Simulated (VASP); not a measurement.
Write the native input for VASP 6.6.1 that does the following.

```yaml
Task: single point
Functional: r2SCAN
Potentials_or_basis: VASP PAW PBE potentials, release 64 (O, Mn_pv, Sb)
Cutoff: 520 eV
k_mesh: 8 × 8 × 8
Occupations: fermi-dirac, width 0.1 eV
Spin: no spin polarisation
Dipole_correction: no
Further_INCAR_settings: ALGO = Normal; EDIFF = 1e-06
```

Crystal: Mn2Sb2O3.

```xyz
7
Lattice="2.6746 1.5442 4.2569 -2.6746 1.5442 4.2569 0.0000 -3.0883 4.2569" Properties=species:S:1:pos:R:3 pbc="T T T"
O     0.0000   -1.5442    2.1284
O     1.3373    0.7721    2.1284
O    -1.3373    0.7721    2.1284
Mn    0.0000    0.0000    3.0666
Mn    0.0000    0.0000    9.7041
Sb    0.0000    0.0000    0.0000
Sb    0.0000    0.0000    6.3853
```

The cell was built by a generator and needn't be a form met in nature.

One way to write it, as run:

POSCAR

```
Mn2Sb2O3
1.0
    2.6745610600      1.5441591900      4.2568970800
   -2.6745610600      1.5441591900      4.2568970800
    0.0000000000     -3.0883173800      4.2568970800
O Mn Sb
3 2 2
Direct
    0.0000000000      0.0000000000      0.5000000000
    0.5000000000      0.0000000000      0.0000000000
    0.0000000000      0.5000000000      0.0000000000
    0.2401300000      0.2401300000      0.2401300000
    0.7598700000      0.7598700000      0.7598700000
    0.0000000000      0.0000000000      0.0000000000
    0.5000000000      0.5000000000      0.5000000000
```

INCAR.step1

```
SYSTEM = Mn2Sb2O3
ALGO     = Normal         ! electronic algorithm
EDIFF    = 1E-4           ! SCF threshold, eV
ENCUT    = 520            ! plane-wave cutoff, eV
GGA      = PE             ! functional
ISMEAR   = -5             ! smearing method
LASPH    = .TRUE.         ! aspherical terms in the spheres
LCHARG   = .FALSE.        ! write CHGCAR
LMAXMIX  = 4              ! l up to which the mixer works
LREAL    = .FALSE.        ! projectors in reciprocal space
LWAVE    = .TRUE.         ! write WAVECAR
NELM     = 100            ! most SCF steps
PREC     = Accurate       ! precision mode
SIGMA    = 0.1            ! smearing width, eV
```

INCAR.step2

```
SYSTEM = Mn2Sb2O3
ALGO     = Normal         ! electronic algorithm
EDIFF    = 1E-6           ! SCF threshold, eV
ENCUT    = 520            ! plane-wave cutoff, eV
ISIF     = 2              ! what is computed and relaxed
ISMEAR   = -1             ! smearing method
ISTART   = 1            
LASPH    = .TRUE.         ! aspherical terms in the spheres
LCHARG   = .FALSE.        ! write CHGCAR
LMAXMIX  = 4              ! l up to which the mixer works
LMIXTAU  = .TRUE.       
LORBIT   = 11             ! projections on sites
LREAL    = .FALSE.        ! projectors in reciprocal space
LWAVE    = .FALSE.        ! write WAVECAR
METAGGA  = R2SCAN         ! meta-GGA
NELM     = 100            ! most SCF steps
PREC     = Accurate       ! precision mode
SIGMA    = 0.1            ! smearing width, eV
```

KPOINTS

```
k-points
0
G
  8 8 8
  0 0 0
```

Potentials or basis: VASP PAW PBE potentials, release 64 (O, Mn_pv, Sb).

Command:

```bash
$ cat potpaw_PBE.64/O/POTCAR potpaw_PBE.64/Mn_pv/POTCAR potpaw_PBE.64/Sb/POTCAR > POTCAR
$ cp INCAR.step1 INCAR
$ mpirun -np 1 vasp_std > vasp.out
$ cp INCAR.step2 INCAR
$ mpirun -np 1 vasp_std > vasp.out
```

It gave:

* Pressure: -0.3 GPa
* Largest force: 1.547 eV/Å
* Band gap on the k mesh: none (metal or under the smearing width)
* Valence electrons inside the program's atomic spheres: O 5.04; Mn 11.83; Sb 2.19, 2.22

Caveat: the PAW data sets were made with another functional, which shifts forces and pressure a little; the run has no spin polarisation; semilocal functionals often make such compounds metallic where correlation or magnetic order opens a gap, which also shifts bond lengths.

Run time: 6.8 min on 1 thread of Intel(R) Xeon(R) 6975P-C (Granite Rapids) (shared host), peak memory 0.39 GiB.
